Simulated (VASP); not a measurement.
VASP runs on TlCl (space group Fm-3m) share one base input (LDA (Ceperley-Alder, Perdew-Zunger), plane waves, VASP's LDA PAW potentials (set 64)) and change the settings named in each case.

### POSCAR
```
TlCl
4.5531310
  0.0000000000   0.7071068239   0.7071068239
  0.7071068239   0.0000000000   0.7071068239
  0.7071068239   0.7071068239   0.0000000000
Tl Cl
1 1
Direct
  0.0000000000   0.0000000000   0.0000000000
  0.5000000000   0.5000000000   0.5000000000
```

KPOINTS:
```
kpoints
0
G
5 5 5
0 0 0
```

**INCAR**
```
! general
SYSTEM  = TlCl
PREC    = Accurate
ENCUT   = 300   ! plane-wave cut-off (eV)
LREAL   = F
LASPH   = T   ! aspherical one-centre terms

! electronic loop
EDIFF   = 1E-6   ! SCF stop (eV)
NELM    = 100
ALGO    = Normal
LMAXMIX = 4

! smearing
ISMEAR  = -1   ! Fermi-Dirac
SIGMA   = 0.01   ! width (eV)

! ions
ISIF    = 2

! output
LWAVE   = F
LCHARG  = F
```

POTCAR, in this order: Tl_d Cl (LDA.64 set). Program: vasp_std.

| change | E(σ→0) (eV/atom) | pressure (GPa) |
|---|---|---|
| base run | -3.4481 | -2.93 |
| GGA = PS, POTCAR Tl_d Cl (PBE.64 set) | -3.2325 | ___ |
| GGA_COMPAT = .FALSE., LNONCOLLINEAR = .TRUE., LSORBIT = .TRUE., MAGMOM = 0.0 0.0 0.0 0.0 0.0 0.0, program vasp_ncl | -3.5416 | ___ |
| KPOINTS 3×3×3 Γ-centred mesh | -3.4625 | -3.27 |

Question: Some entries are withheld; supply them.

Answer: 
- GGA = PS, POTCAR Tl_d Cl (PBE.64 set), pressure (GPa): -1.48
- GGA_COMPAT = .FALSE., LNONCOLLINEAR = .TRUE., LSORBIT = .TRUE., MAGMOM = 0.0 0.0 0.0 0.0 0.0 0.0, program vasp_ncl, pressure (GPa): -3.07

Energies of different potentials or functionals have different zeros.  Unless said otherwise, spin-orbit coupling is left out, though it shifts the bands of the heavy elements here. At 300 eV the pressure can carry a Pulay error.

Left out are runs that ran out of time, are held back, or changed the cell or the kind of run, fixed moments of cells without a moment, rows past the twelfth, gaps on odd meshes, pressures of charged cells and columns that move by less than the noise.

The structure comes from a computed database's TlCl entry (Fm-3m); how it stands against other phases isn't given here. The cell was not relaxed at this level.
